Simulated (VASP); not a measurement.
A convergence study with VASP on MnAs (NiAs type): a few settings are varied, all else stays as given below, so the limit is that of these other settings. The cell's lengths are 1 % over those of the tabulated start and one atom is moved, so it is off equilibrium.

```
CELL_PARAMETERS angstrom
      1.87860    -3.25383     0.00000
      1.87860     3.25383     0.00000
      0.00000     0.00000     5.75700
ATOMIC_POSITIONS crystal
  Mn 0.00000 0.00000 0.50000
  Mn 0.00000 0.00000 0.00000
  As 0.33333 0.66667 0.25000
  As 0.68280 0.34946 0.75000
```
Starting moments (μB, in the order of the record's atoms Mn Mn As As): 3.6 3.6 0.0 0.0.

Computed with PBE GGA, VASP's PBE PAW potentials (set 64) (plane waves; VASP). The last row used: 700 eV cut-off, 8×8×4 Γ-centred mesh, first-order Methfessel-Paxton smearing of 0.10 eV, potentials Mn_sv As.

The moments were started parallel, and other spin orders were not tried in this run. Energies of different potentials or hybrids have different zeros.

```json
[
 {"setting": "ENCUT = 300, POTCAR Mn_pv As", "E (eV/atom)": "-7.0387", "pressure (GPa)": "-5.28", "largest force (eV/Å)": "0.340", "moment (μB)": "6.564", "plane waves": "856"},
 {"setting": "ENCUT = 400, POTCAR Mn_pv As", "E (eV/atom)": "-7.0357", "pressure (GPa)": "-5.52", "largest force (eV/Å)": "0.340", "moment (μB)": "6.563", "plane waves": "1298"},
 {"setting": "ENCUT = 520, POTCAR Mn_pv As", "E (eV/atom)": "-7.0364", "pressure (GPa)": "(withheld)", "largest force (eV/Å)": "0.340", "moment (μB)": "6.562", "plane waves": "1910"},
 {"setting": "ENCUT = 700, POTCAR Mn_pv As", "E (eV/atom)": "-7.0364", "pressure (GPa)": "-5.04", "largest force (eV/Å)": "0.339", "moment (μB)": "6.562", "plane waves": "2990"},
 {"setting": "ENCUT = 900, POTCAR Mn_pv As", "E (eV/atom)": "-7.0365", "pressure (GPa)": "-4.99", "largest force (eV/Å)": "0.339", "moment (μB)": "6.562", "plane waves": "4360"},
 {"setting": "ENCUT = 300, POTCAR Mn As", "E (eV/atom)": "-7.0304", "pressure (GPa)": "-5.14", "largest force (eV/Å)": "0.338", "moment (μB)": "6.561", "plane waves": "856"},
 {"setting": "ENCUT = 400, POTCAR Mn As", "E (eV/atom)": "-7.0285", "pressure (GPa)": "-5.31", "largest force (eV/Å)": "0.338", "moment (μB)": "6.560", "plane waves": "1298"},
 {"setting": "ENCUT = 520, POTCAR Mn As", "E (eV/atom)": "-7.0286", "pressure (GPa)": "-5.11", "largest force (eV/Å)": "0.338", "moment (μB)": "6.560", "plane waves": "1910"},
 {"setting": "ENCUT = 700, POTCAR Mn As", "E (eV/atom)": "-7.0285", "pressure (GPa)": "-5.12", "largest force (eV/Å)": "0.338", "moment (μB)": "6.560", "plane waves": "2990"},
 {"setting": "ENCUT = 900, POTCAR Mn As", "E (eV/atom)": "-7.0286", "pressure (GPa)": "-5.11", "largest force (eV/Å)": "0.338", "moment (μB)": "6.560", "plane waves": "4360"},
 {"setting": "ENCUT = 300, POTCAR Mn_sv As", "E (eV/atom)": "-6.7180", "pressure (GPa)": "-85.21", "largest force (eV/Å)": "0.352", "moment (μB)": "6.551", "plane waves": "856"},
 {"setting": "ENCUT = 400, POTCAR Mn_sv As", "E (eV/atom)": "-7.0675", "pressure (GPa)": "-6.28", "largest force (eV/Å)": "0.340", "moment (μB)": "6.563", "plane waves": "1298"},
 {"setting": "ENCUT = 520, POTCAR Mn_sv As", "E (eV/atom)": "(withheld)", "pressure (GPa)": "(withheld)", "largest force (eV/Å)": "0.339", "moment (μB)": "(withheld)", "plane waves": "1910"},
 {"setting": "ENCUT = 700, POTCAR Mn_sv As", "E (eV/atom)": "-7.0724", "pressure (GPa)": "-5.26", "largest force (eV/Å)": "0.338", "moment (μB)": "6.568", "plane waves": "2990"}
]
```

Question: Some entries are withheld; supply them.

Answer: 
- ENCUT = 520, POTCAR Mn_sv As, E (eV/atom): -7.0712
- ENCUT = 520, POTCAR Mn_sv As, pressure (GPa): -6.20
- ENCUT = 520, POTCAR Mn_sv As, moment (μB): 6.566
- ENCUT = 520, POTCAR Mn_pv As, pressure (GPa): -5.01

Left out are rungs that failed or repeat a setting and relaxations that didn't move; long series are thinned to 24 rows.

The compound is MnAs in the NiAs type structure. The cell was not relaxed at this level, it is distorted from the ideal structure.
